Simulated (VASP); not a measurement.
A hop in Ag (fcc): Ag adatom between hollow sites of the close-packed face, in a supercell of 28 atoms. Nudged elastic band with 3 images between relaxed ends, without a climbing image, so the barrier is a lower bound. The numbers are results of PBE GGA, VASP's PBE PAW potentials (set 64) (plane waves; VASP 6.6.1), not measurements. Run with PREC = Normal, LREAL = Auto, ISYM = 0, 400 eV cut-off, 2×2×1 Monkhorst-Pack mesh, first-order Methfessel-Paxton smearing of 0.10 eV, potentials Ag.

The cell holds a wide vacuum, so values per volume refer to the whole cell.

First end (POSCAR):

```
Ag28
1.0
     8.798118    0.000000    0.000000
     4.399059    7.619394    0.000000
     0.000000    0.000000   21.380362
Ag
28
Direct
     0.111111    0.111111    0.444753
     0.444512    0.110564    0.443517
     0.778257    0.110564    0.443517
     0.110564    0.444512    0.443517
     0.444444    0.444444    0.442123
     0.778258    0.444512    0.443517
     0.110564    0.778257    0.443517
     0.444512    0.778258    0.443517
     0.777778    0.777778    0.445241
     0.887824    0.222754    0.555365
     0.222755    0.222755    0.555365
     0.555862    0.221610    0.554318
     0.888915    0.555503    0.556731
     0.221610    0.555862    0.554318
     0.555862    0.555862    0.554318
     0.888915    0.888915    0.556731
     0.222754    0.887824    0.555365
     0.555503    0.888915    0.556731
     0.000055    0.000055    0.667587
     0.333224    0.000055    0.667587
     0.666458    0.000417    0.668676
     0.000055    0.333224    0.667587
     0.330856    0.330856    0.666045
     0.671625    0.330850    0.666045
     0.000417    0.666458    0.668676
     0.330850    0.671625    0.666045
     0.666458    0.666458    0.668676
     0.444443    0.444443    0.765857
```

Last end:

```
Ag28
1.0
     8.798118    0.000000    0.000000
     4.399059    7.619394    0.000000
     0.000000    0.000000   21.380362
Ag
28
Direct
     0.111247    0.111247    0.444410
     0.444173    0.111246    0.444410
     0.777867    0.110932    0.444233
     0.111246    0.444173    0.444410
     0.443749    0.443749    0.442280
     0.779167    0.443750    0.442280
     0.110932    0.777867    0.444233
     0.443750    0.779167    0.442280
     0.777867    0.777867    0.444233
     0.888439    0.223075    0.555454
     0.222222    0.222222    0.556980
     0.555152    0.223075    0.555454
     0.888439    0.555152    0.555454
     0.223075    0.555152    0.555454
     0.555555    0.555555    0.552994
     0.888889    0.888889    0.556179
     0.223075    0.888439    0.555454
     0.555152    0.888439    0.555454
     0.000313    0.000313    0.667358
     0.333379   -0.000093    0.668750
     0.666040    0.000313    0.667358
    -0.000093    0.333379    0.668750
     0.333379    0.333379    0.668750
     0.668611    0.329452    0.666216
     0.000313    0.666040    0.667358
     0.329452    0.668611    0.666216
     0.668606    0.668606    0.666214
     0.555557    0.555557    0.766622
```

Task: Predict the energy profile and the barrier.

Result: 
| image | path length (Å) | E − E(first end) (eV) |
|---|---|---|
| 0 | 0.00 | 0.000 |
| 1 | 0.44 | 0.023 |
| 2 | 0.88 | 0.052 |
| 3 | 1.33 | 0.025 |
| 4 | 1.77 | 0.003 |
The highest image is number 2 (counting the first end as 0), 0.88 Å along the path. The barrier is 0.05 eV forward and 0.05 eV back; the ends differ by 0.00 eV.

The cell is a thin slab with vacuum, built from Ag (fcc): Ag adatom between hollow sites of the close-packed face.
